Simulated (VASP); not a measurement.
Input:

```xyz
2
Lattice="0.0000 2.1996 2.1887 2.1887 0.0000 2.1887 2.1887 2.1996 0.0000" Properties=species:S:1:pos:R:3 pbc="T T T"
Nb     0.0000     2.1996     2.1887
N      2.1887     2.1996     2.1887
```

Calculation: PBEsol GGA, VASP's PBE PAW potentials (set 64) (plane waves; VASP). Numerical set-up: 600 eV cut-off, 14×14×14 Γ-centred mesh, first-order Methfessel-Paxton smearing of 0.10 eV, potentials Nb_sv N.

### Question
Give the stress tensor in GPa (positive for a compressed cell).

### Answer

```
-0.88   0.00   0.00
 0.00  -3.07   0.00
 0.00   0.00  -0.88
```
The pressure is its mean diagonal, -1.61 GPa.

The compound is NbN in the rock salt structure, the cubic δ form, which competes with hexagonal ones. This cell was strained or had an atom moved on purpose. VASP warned that the highest band is occupied, so more bands are needed.
